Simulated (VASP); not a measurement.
Computed with PBE GGA with D3 dispersion (Becke-Johnson damping), VASP's PBE PAW potentials (set 64) (plane waves; VASP 6.6.1).

The input files of a VASP run:

POSCAR:
```
Be atom
1.0
 12.0000000000   0.0000000000   0.0000000000
  0.0000000000  12.5000000000   0.0000000000
  0.0000000000   0.0000000000  13.0000000000
Be
1
direct
  0.0000000000   0.0000000000   0.0000000000
```

### INCAR
```
SYSTEM=Be atom
PREC=Normal; ENCUT=520; LREAL=.False.
LASPH=.True.; ISYM=0
EDIFF=1E-6; NELM=200; ALGO=All
ISMEAR=0; SIGMA=0.01
GGA=PE; IVDW=12
ISPIN=2; MAGMOM=0; NUPDOWN=0
LWAVE=.False.; LCHARG=.False.; LORBIT=10
```

KPOINTS:
```
Automatic mesh
0
Gamma
  1 1 1
0 0 0
```

POTCAR, in this order: Be (PBE.64 set). Program: vasp_gam. Read from the step before: WAVECAR.

What VASP printed:

### OSZICAR
```
       N       E                     dE             d eps       ncg     rms           ort
SDA:   1    -0.384788897764E-01   -0.38479E-01    0.00000E+00     5   0.135E-05   0.000E+00
SDA:   2    -0.384791960854E-01   -0.30631E-06   -0.29811E-06     5   0.136E-06   0.390E-06
   1 F= -.38657143E-01 E0= -.38657143E-01  d E =-.217588E-12  mag=     0.0000
```

File OUTCAR:
```
------------------------ aborting loop because EDIFF is reached ----------------------------------------
 Edisp (eV)   -0.00018
  FORCE on cell =-STRESS in cart. coord.  units (eV):
  Direction    XX          YY          ZZ          XY          YZ          ZX
  --------------------------------------------------------------------------------------
  Total      -0.00090    -0.00044    -0.00024     0.00000    -0.00000    -0.00000
  in kB      -0.00074    -0.00036    -0.00020     0.00000    -0.00000    -0.00000
  external pressure =       -0.00 kB  Pullay stress =        0.00 kB
  volume of cell :     1950.00
      direct lattice vectors                 reciprocal lattice vectors
    12.000000000  0.000000000  0.000000000     0.083333333  0.000000000  0.000000000
     0.000000000 12.500000000  0.000000000     0.000000000  0.080000000  0.000000000
     0.000000000  0.000000000 13.000000000     0.000000000  0.000000000  0.076923077
 POSITION                                       TOTAL-FORCE (eV/Angst)
 -----------------------------------------------------------------------------------
      0.00000      0.00000      0.00000         0.000002     -0.000000      0.000001
 -----------------------------------------------------------------------------------
    total drift:                                0.000002     -0.000000      0.000001
  FREE ENERGIE OF THE ION-ELECTRON SYSTEM (eV)
  ---------------------------------------------------
  free  energy   TOTEN  =        -0.0386571430 eV

  energy  without entropy=       -0.0386571430  energy(sigma->0) =       -0.03865714

 total charge

# of ion       s       p       d       tot
------------------------------------------
    1        0.671   0.000   0.000   0.671

 magnetization (x)

# of ion       s       p       d       tot
------------------------------------------
    1       -0.000   0.000   0.000  -0.000
```
(Selected blocks of OUTCAR.)

The atom is in its closed-shell singlet ground state, with both valence electrons in 2s.

The cell is a free atom in a box.
